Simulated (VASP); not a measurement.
The system is KClO2.

```
K Cl O
1.0
     3.07230   -3.18990    0.00000
     3.07230    3.18990    0.00000
     0.00000    0.00000    7.37550
K Cl O
2 2 4
Cartesian
  0.0000 0.0000 3.6877
  0.0000 0.0000 0.0000
  3.0723 0.2003 5.5316
  3.0723 -0.2003 1.8439
  4.3399 -1.1184 1.8439
  1.8047 1.1184 5.5316
  4.3399 1.1184 5.5316
  1.8047 -1.1184 1.8439
```

| Quantity | Value |
| --- | --- |
| Program | VASP 6.6.1 |
| Task | relaxation of cell and atoms |
| Functional | optPBE-vdW |
| Potentials or basis | VASP PAW PBE potentials, release 64 (K_sv, Cl, O_s) |
| Cutoff | 480 eV |
| k mesh | 6 × 6 × 4 |
| Occupations | tetrahedron |
| Spin | no spin polarisation |

At the start: pressure 3.4 GPa; volume 18.07 Å³/atom.

Q: Where does the relaxation end?

A: Over 30 steps the energy falls by 17.3 meV/atom and the volume is 18.38 Å³/atom (+1.7 %); space group Cmcm (No. 63, to 0.05 Å).

The path:
```csv
step,energy change (eV),largest force (eV/Å),pressure (GPa),volume (Å³)
1,0.0000,1.6000,3.37,144.56
2,0.3733,2.6362,-5.10,152.61
3,-0.1328,0.2009,-0.11,147.05
4,-0.1331,0.1446,0.00,146.95
5,-0.1331,0.1155,0.06,146.91
6,-0.1357,0.0360,0.03,147.00
7,-0.1360,0.0225,0.01,147.04
8,-0.1362,0.0458,-0.08,147.08
9,-0.1362,0.0448,-0.08,147.08
10,-0.1363,0.0417,-0.06,147.05
11,-0.1365,0.0324,-0.03,146.94
12,-0.1367,0.0134,0.04,146.73
13,-0.1367,0.0157,0.04,146.75
14,-0.1368,0.0138,0.03,146.80
15,-0.1369,0.0131,0.00,146.93
16,-0.1371,0.0195,-0.05,147.20
17,-0.1371,0.0188,-0.05,147.21
18,-0.1372,0.0247,-0.02,147.23
19,-0.1373,0.0501,0.04,147.26
20,-0.1374,0.0487,0.04,147.27
21,-0.1375,0.0449,0.03,147.30
22,-0.1376,0.0381,0.01,147.35
23,-0.1377,0.0305,-0.04,147.46
24,-0.1378,0.0254,-0.05,147.44
25,-0.1380,0.0251,-0.08,147.40
26,-0.1381,0.0403,-0.12,147.33
27,-0.1382,0.0240,-0.09,147.26
28,-0.1383,0.0112,-0.02,147.12
29,-0.1383,0.0104,-0.02,147.11
30,-0.1383,0.0087,0.00,147.05
```

Final structure:
```yaml
crystal:
  lattice:
    - [3.10367, -3.22566, 0.00000]
    - [3.10367, 3.22566, 0.00000]
    - [0.00000, 0.00000, 7.34435]
  atoms:
    - { symbol: K, position: [0.00000, 0.00000, 0.50000] }
    - { symbol: K, position: [0.00000, 0.00000, 0.00000] }
    - { symbol: Cl, position: [0.46424, 0.53576, 0.75000] }
    - { symbol: Cl, position: [0.53576, 0.46424, 0.25000] }
    - { symbol: O, position: [0.89358, 0.52852, 0.25000] }
    - { symbol: O, position: [0.10642, 0.47148, 0.75000] }
    - { symbol: O, position: [0.52852, 0.89358, 0.75000] }
    - { symbol: O, position: [0.47148, 0.10642, 0.25000] }
```

Caveat: the PAW data sets were made with another functional, which shifts forces and pressure a little.

The optPBE-vdW cell relaxation behind this (8 atoms in its input) took 37 min of wall time on one MPI rank of Intel Xeon 6975P-C (Granite Rapids). Launch command: `mpirun -np 1 vasp_std > vasp.out`. The host was shared with other jobs, which can slow a run.
